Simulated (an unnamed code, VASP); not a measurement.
# ScB in two plane-wave programs, part 2 of 2

One calculation is typed for both programs; each brings its own data sets. How far apart do they land? The cell is generated by rule, not measured, and may not be a known phase. The cell is taken from a series of runs on this material, whose earlier steps may have relaxed, scaled, displaced or heated it; both programs get it as it stands.

VASP 6.6.1 and the unnamed code.

So far: Starting point; VASP: zone-centre phonons, PBEsol.

The structure was built from a prototype and need not be the compound's stable phase.

## (3) the unnamed code: zone-centre phonons, PBEsol

Level of this step: the unnamed code beside VASP: Kohn-Sham DFT, plane waves, PBEsol (unnamed code).

The unnamed code runs on its default PAW (the set named soft_2) files.

The same cell, functional, mesh and smearing now go to the unnamed code, which takes its cutoff from its data sets.

The input, input.yaml:

```yaml
crystal:
  lattice:
    - [2.9811533272, 0.0, 0.0]
    - [0.0, 2.9811533272, 0.0]
    - [0.0, 0.0, 2.9811533272]
  atoms:
    - { symbol: Sc, position: [0.5, 0.5, 0.5] }
    - { symbol: B, position: [0.0, 0.0, 0.0] }
kpoints:
  mp_grid: { grid: [16, 16, 16] }
hamiltonian:
  xc: pbesol
scf:
  occupations: { method: methfessel_paxton, width: 0.15 }
output:
  eigenvalues: true
phonons:
  method: dfpt
  qmesh: [4, 4, 4]
  temperatures: { t_max: 1000, t_step: 50 }
  qpath:
    path:
      - [[0.0, 0.0, 0.0], [0.0, 0.5, 0.0], [0.5, 0.5, 0.0], [0.0, 0.0, 0.0], [0.5, 0.5, 0.5], [0.0, 0.5, 0.0]]
      - [[0.5, 0.5, 0.5], [0.5, 0.5, 0.0]]
    npoints: 10
```

Launch:

```console
$ dft run input.yaml --threads 4 --pin off --max-ram 8192MiB --backend cpu --events-out ev --progress --plain --runs-dir out
```

Numbers of over 12 decimals in the logs are rounded to 6 here.

The program printed:

```text
Engine: dft, x86_64-unknown-linux-gnu
Pseudopotentials: kind: paw
Pseudopotential: Sc, paw, valence charge 11, recommended cutoff 420 eV (normal), Sc.paw
Pseudopotential: B, paw, valence charge 3, recommended cutoff 420 eV (normal), B.paw
Functional definition: PBEsol
  exchange = pbesol_x
  correlation = pbesol_c
Crystal: 2 atoms, lattice volume = 26.494 Å³
Basis set: ecut = 420 eV, 485 PW (Γ), exchange–correlation on 40×40×40 points (8 copies of the dense FFT grid, shifted against one another)
Bands: 11, of which v1, the nominal top of the filled ones, is band 7 counted from 1 (6 counted from 0)
Symmetry: 48 space group operations
k-points: 165 of 4096
Non-local potential: Sc, projectors of the file, l = 0: 3, l = 1: 2, l = 2: 3, l = 3: 1
Non-local potential: B, projectors of the file, l = 0: 2, l = 1: 2, l = 2: 1
PAW form: soft (Blöchl's): semilocal exchange-correlation on the pseudo side does not see the compensation charge
PAW frozen core: Sc, regenerated for the run's functional, and the local potential with it (the file was generated under x = pbe(κ = 0.804, μ = 0.219515), c = pbe(β = 0.066725))
PAW frozen core: B, regenerated for the run's functional, and the local potential with it (the file was generated under x = pbe(κ = 0.804, μ = 0.219515), c = pbe(β = 0.066725))
PAW one-centre angular grid: Sc, 590 points (default); XC on 64 Gauss nodes
PAW one-centre angular grid: B, 110 points (default); XC on 64 Gauss nodes
Initial density: superposition of atomic densities (neutral atoms: chi_scale 0, normalization atom), corrected by the library's trained network
Initial wavefunctions: pseudopotential atomic-orbital guess
Functional: x = pbesol(κ = 0.804, μ = 0.123457), c = pbesol(β = 0.046)
SCF iter   1: F=—  HF=-2264.093307 eV  |F-HF|=—  |Δ(HF+E_count)|=         —  Δρ=1.14e-2  dr2=6.47e-2  ethr=1.77e-3  ⟨swp⟩=3.9  Hψ=8824  notcnv=0
preconditioner: auto → none  [metal: Δε(μ)=0.010 eV  Ē_g=6.091 eV  σ=0.150 eV  W_gap=0.06  n_scr=6 (ndim 8)  ℏωp=17.7 eV  f_vac=0.000  D(μ)=0.43/eV (n_scr^D=0)  sad-step TF]
SCF iter   2: F=—  HF=-2264.084548 eV  |F-HF|=—  |Δ(HF+E_count)|=   8.76e-3  S|Δr|=    0.00e0  Δρ=7.45e-3  dr2=2.85e-2  ethr=4.62e-4  ⟨swp⟩=1.0  Hψ=3135  notcnv=0
SCF iter   3: F=—  HF=-2264.077736 eV  |F-HF|=—  |Δ(HF+E_count)|=   6.81e-3  S|Δr|=    0.00e0  Δρ=5.78e-4  dr2=2.77e-5  ethr=2.03e-4  ⟨swp⟩=2.0  Hψ=2443  notcnv=0
SCF iter   4: F=—  HF=-2264.077738 eV  |F-HF|=—  |Δ(HF+E_count)|=   2.20e-6  S|Δr|=    0.00e0  Δρ=1.13e-4  dr2=1.62e-6  ethr=1.98e-7  ⟨swp⟩=2.3  Hψ=2933  notcnv=0
SCF iter   5: F=—  HF=-2264.077738 eV  |F-HF|=—  |Δ(HF+E_count)|=   2.68e-7  S|Δr|=    0.00e0  Δρ=1.32e-5  dr2=6.10e-8  ethr=1.16e-8  ⟨swp⟩=2.8  Hψ=3019  notcnv=0
SCF iter   6: F=—  HF=-2264.077738 eV  |F-HF|=—  |Δ(HF+E_count)|=   1.21e-8  S|Δr|=    0.00e0  Δρ=1.17e-6  dr2=8.70e-11  ethr=4.36e-10  ⟨swp⟩=2.0  Hψ=2259  notcnv=0
SCF iter   7: F=-2264.077738 eV  HF=-2264.077738 eV  |F-HF|=2.27e-12  |Δ(HF+E_count)|=  8.46e-11  S|Δr|=    0.00e0  Δρ=7.48e-8  dr2=2.51e-12  ethr=1.00e-12  ⟨swp⟩=5.0  Hψ=6327  notcnv=0
the search or the solves at the SCF's close seem to have found levels that the self-consistency loop had missed (the run counts 1). By its estimate they hold under 1e-12 electrons; where the run keeps them, the occupations were computed again with them
SCF 1 converged in 7 iterations: F = -2264.077738 eV  dr2 = 2.51e-12
  greatest PAW one-centre occupation: 0.998 electrons in one spin orbital (limit 2), on the Sc atom at site 0 (counted from 0), in its partial waves of l = 0
Initial density: read from a saved state, or passed on in memory by an earlier SCF of this step, an earlier step, the calling program or the single point that the run made first
iter 1 solved again at ethr=1.53e-8 eV; its pass at ethr=3.10e-3 eV (dr2=2.14e-6 eV) is discarded
SCF iter   1: F=—  HF=-2264.077738 eV  |F-HF|=—  |Δ(HF+E_count)|=         —  Δρ=3.50e-7  dr2=1.68e-11  ethr=1.53e-8  ⟨swp⟩=3.1  Hψ=13523  notcnv=0
eigensolver tolerance schedule: the retry pair's looser diagonalisation over-reported the residual by 126787.33 of it (diagonalisation noise at 1.66 of the residual, at the tolerance the schedule requests for it); recorded, not acted on — ethr = c·dr2/N_el stays at c = 1.0e-1
preconditioner: auto → none  [metal: Δε(μ)=0.033 eV  Ē_g=6.195 eV  σ=0.150 eV  W_gap=0.19  n_scr=6 (ndim 8)  ℏωp=17.7 eV  f_vac=0.000  D(μ)=0.39/eV (n_scr^D=0)]
SCF iter   2: F=—  HF=-2264.077738 eV  |F-HF|=—  |Δ(HF+E_count)|=   2.38e-7  S|Δr|=    0.00e0  Δρ=2.27e-7  dr2=6.12e-12  ethr=1.00e-12  ⟨swp⟩=1.4  Hψ=5655  notcnv=0
SCF iter   3: F=-2264.077738 eV  HF=-2264.077738 eV  |F-HF|=1.82e-12  |Δ(HF+E_count)|=  1.36e-12  S|Δr|=    0.00e0  Δρ=1.26e-7  dr2=1.62e-12  ethr=1.00e-12  ⟨swp⟩=1.0  Hψ=4290  notcnv=0
SCF 2 converged in 3 iterations: F = -2264.077738 eV  dr2 = 1.62e-12
phonons: the bands overlap, so this run is a metal and interpolates without the dipole-dipole term. If the crystal is really an insulator or semiconductor, its LO-TO splitting is missing
NSCF: frozen V_eff on 165 k-points
NSCF: frozen V_eff on 405 k-points
DFPT response loops at q = (0, 0, 0) (fractional): preconditioner auto → Kerker (q_TF=auto, 2.453 Å⁻¹) (partly filled bands, converged f_vac=0.000); β = 1.00, the filter's whole step (`scf.mixing.beta` (0.50) is not read by the response loops under this deck's `scf.mixing.preconditioner`; to damp them name `kerker` or `kerker_dos`, under which they read `scf.mixing.beta`, and type it under 1.00, their step now; both keys bind the ground state too); Broyden in place of MSR1
NSCF: frozen V_eff on 2592 k-points
DFPT response loops at q = (0, 0, 0.25) (fractional): mixed as the last ones told, above
NSCF: frozen V_eff on 1458 k-points
DFPT response loops at q = (0, 0, -0.5) (fractional): mixed as the last ones told, above
NSCF: frozen V_eff on 4608 k-points
DFPT response loops at q = (0, 0.25, 0.25) (fractional): mixed as the last ones told, above
NSCF: frozen V_eff on 2592 k-points
DFPT response loops at q = (0, 0.25, -0.5) (fractional): mixed as the last ones told, above
NSCF: frozen V_eff on 1458 k-points
DFPT response loops at q = (0, -0.5, -0.5) (fractional): mixed as the last ones told, above
NSCF: frozen V_eff on 4352 k-points
DFPT response loops at q = (0.25, 0.25, 0.25) (fractional): mixed as the last ones told, above
NSCF: frozen V_eff on 4608 k-points
DFPT response loops at q = (0.25, 0.25, -0.5) (fractional): mixed as the last ones told, above
NSCF: frozen V_eff on 2592 k-points
DFPT response loops at q = (0.25, -0.5, -0.5) (fractional): mixed as the last ones told, above
NSCF: frozen V_eff on 810 k-points
DFPT response loops at q = (-0.5, -0.5, -0.5) (fractional): mixed as the last ones told, above
SCF converged after 7 iterations
Stability not checked: this state was not tested for a lower state beside it, because cold or Methfessel-Paxton smearing, or corrected tetrahedra, fill the levels in a way that the test cannot read (fill_not_monotonic; see scf.lower_state_search)
Free energy (F): -2264.077738 eV
Harris-Foulkes:  -2264.077738 eV  (|F-HF|=2.27e-12)
Internal energy: -2264.078513 eV  (E = F + TS)
E sigma→0 (E₀):  -2264.077931 eV
Entropy (-TS):   0.000776 eV (0.388 meV/atom)
Fermi energy:    11.595319 eV
--- Per-component energies (eV) ---
  E_band       = -122.603830
  E_kinetic    = 306.240021
  E_local      = -770.745499  (includes V_loc(G=0)·N_el)
  E_nonlocal   = 95.867782
  E_hartree    = 265.485095
  E_xc         = -135.096230
  E_vxc        = -166.439981  (∫ρ·V_xc dr)
  E_paw        = -1007.335565  (= ΣΔE_a)
  E_vpaw       = -118.496320  (= ΣTr[D̂ρ^β])
  E_aug_tail   = 0.000008  (compensation charges beyond the density's cutoff)
  E_ewald      = -1018.637861
  E_core_change = 0.143736  (= ΣΔE_core)
  E_smearing   = 0.000776  (= −TS)
  E_closure    = -0.000000  (closes the sum)
  Σ components = -2264.077738   (vs F -2264.077738, Δ=0.00e0)
--- Band table (eV; the first three rows and the last of 165) ---
  k-point 0: bands = [... 3 lower, -15.7527, 1.9815, 11.1206, 11.1206, 14.3090, 14.3090, 14.3090, 15.6380]
  k-point 1: bands = [... 3 lower, -15.7507, 2.0495, 11.0402, 11.1499, 14.0937, 14.0937, 14.2799, 15.6464]
  k-point 2: bands = [... 3 lower, -15.7447, 2.2503, 10.7577, 11.2351, 13.6691, 13.6691, 14.2860, 15.6707]
  k-point 164: bands = [... 3 lower, -16.1326, 7.9750, 7.9750, 7.9750, 9.1507, 16.9060, 16.9060, 18.4667]
--- Phonons (Γ-DFPT): 2 representative perturbations + reference (Σ response iterations 6) ---
  ASR residual: 2.163e-5 → 0.000e0 eV/Å²; symmetrization residual: 1.522e-7 eV/Å²
  ASR residual per site (eV/Å²): 2.16e-5 2.15e-5
  Γ frequencies (cm⁻¹): 0.00 0.00 0.00 310.91 310.91 310.91
--- Phonons (arbitrary-q DFPT): 10 irreducible q on the 4×4×4 mesh ---
  q = [0.0000, 0.0000, 0.0000] (star 1, of the zone-centre solve; hermiticity 9.83e-8, symmetrization 7.73e-13): -0.00 0.00 0.00 310.91 310.91 310.91
  q = [0.0000, 0.0000, 0.2500] (star 6, 4 solved perturbations in 4032 linear systems a pass and spin channel, the states on 1296 of 4096 k-point pairs; hermiticity 4.88e-8, symmetrization 2.85e-13): 115.63 115.63 188.95 304.61 304.61 386.78
  q = [0.0000, 0.0000, -0.5000] (star 3, 4 solved perturbations in 2268 linear systems a pass and spin channel, the states on 729 of 4096 k-point pairs; hermiticity 8.18e-8, symmetrization 3.96e-8): 154.49 154.49 307.15 307.15 320.96 418.89
  q = [0.0000, 0.2500, 0.2500] (star 12, 4 solved perturbations in 7056 linear systems a pass and spin channel, the states on 2304 of 4096 k-point pairs; hermiticity 5.88e-8, symmetrization 1.11e-13): 91.82 118.84 238.23 313.33 390.88 396.63
  q = [0.0000, 0.2500, -0.5000] (star 12, 6 solved perturbations on 1296 of 4096 k-point pairs; hermiticity 6.16e-8, symmetrization 2.10e-8): 112.93 163.81 218.14 323.23 425.32 448.73
  q = [0.0000, -0.5000, -0.5000] (star 3, 4 solved perturbations in 2268 linear systems a pass and spin channel, the states on 729 of 4096 k-point pairs; hermiticity 1.04e-8, symmetrization 2.78e-11): 69.18 153.87 153.87 347.53 479.91 479.91
  q = [0.2500, 0.2500, 0.2500] (star 8, 2 solved perturbations on 2176 of 4096 k-point pairs; hermiticity 4.51e-8, symmetrization 1.97e-13): 157.37 157.37 195.11 370.44 370.44 441.39
  q = [0.2500, 0.2500, -0.5000] (star 12, 4 solved perturbations in 7056 linear systems a pass and spin channel, the states on 2304 of 4096 k-point pairs; hermiticity 2.50e-8, symmetrization 1.52e-8): 106.41 222.36 233.10 309.51 449.65 459.41
  q = [0.2500, -0.5000, -0.5000] (star 6, 4 solved perturbations in 4032 linear systems a pass and spin channel, the states on 1296 of 4096 k-point pairs; hermiticity 1.12e-8, symmetrization 8.54e-10): 214.49 216.81 216.81 379.47 464.15 464.15
  q = [-0.5000, -0.5000, -0.5000] (star 1, 2 solved perturbations on 405 of 4096 k-point pairs; hermiticity 3.79e-10, symmetrization 1.89e-10): 282.49 282.49 282.49 456.40 456.40 456.40
  sum rule: each row above includes the acoustic sum rule's correction from the zone centre's row sums; it moved no ω² by more than (0.74 cm⁻¹)²
  mesh force constants: q→R imaginary residual 3.32e-18; ASR residual 2.163e-5 → 0.000e0 eV/Å²; symmetrization residual 7.105e-15 eV/Å²
  interpolated dispersion: 62 rows × 6 modes
  density of states and harmonic sums: on the 24×24×24 q-mesh, interpolated from the force constants of a 4×4×4 supercell (no non-analytic term)
  largest difference from the sums on the solved wave vectors: F 9.76e-3 eV, S 1.38e-5 and C_V 4.02e-6 eV/K
  zero-point energy: 0.104041 eV/cell   skipped modes (ω ≤ 0): 3   left out of the sums: 3.62e-5 of the cell's modes: C_V's classical limit lies that fraction below 3 k_B per atom; for a crystal, a wire or a layer, F and S can be off by more, and a phonons.interpolated_qmesh denser along its periods is the remedy for the sampling
```

The job ended after 3.2 min (4 threads of Intel Xeon 6975P-C (Granite Rapids), shared host; peak memory 2.1 GiB).

## (4) Side by side

Known differences besides the potentials themselves: VASP's run holds the zone centre alone; the cutoff is 420 eV in the unnamed code and 500 eV in VASP; the unnamed code makes its cores anew for this functional, VASP keeps those of its PBE data sets. Total energies have different zeros and are not compared.

Both answers:

| quantity | unnamed code | VASP | difference |
| --- | --- | --- | --- |
| optical mode 1 to 3 (cm⁻¹) | 310.9 | 313.2 | -0.73 % |

Modes are paired by rising frequency, not by their patterns, so a pair may set unlike modes beside each other; they are those without the splitting of longitudinal modes.

## (5) Results

```
r.m.s. difference of the optical zone-centre modes, each program's sorted by frequency (zone-centre phonons, PBEsol) : 2.3 cm⁻¹
difference in optical mode 1 to 3 (zone-centre phonons, PBEsol)                                                      : -0.7 %
```

**Reading.** The r.m.s. difference of the optical zone-centre modes, each program's sorted by frequency is 2.3 cm⁻¹ (zone-centre phonons, PBEsol). Among the rows given in per cent, the largest difference of the zone-centre phonons, PBEsol pair is in optical mode 1 to 3, -0.7 %. Such differences can come from data sets, numerical settings and the points named under the comparisons, not from the functional's error against experiment.

[Lines on the potential files, build, host, timing and source positions are cut from VASP's logs without a mark.]

[Logs are printed without paths, hosts, clocks, repeated set-up lines and the standing remarks that a program may print on its own settings, such as how far it seeks lower states.]

[Hosts, paths, dates, database ids (printed as entryN), source tags and the programs' standing remarks are cut or masked in the printed files.]

[VASP runs that did not converge can be left out without a line of their own.]
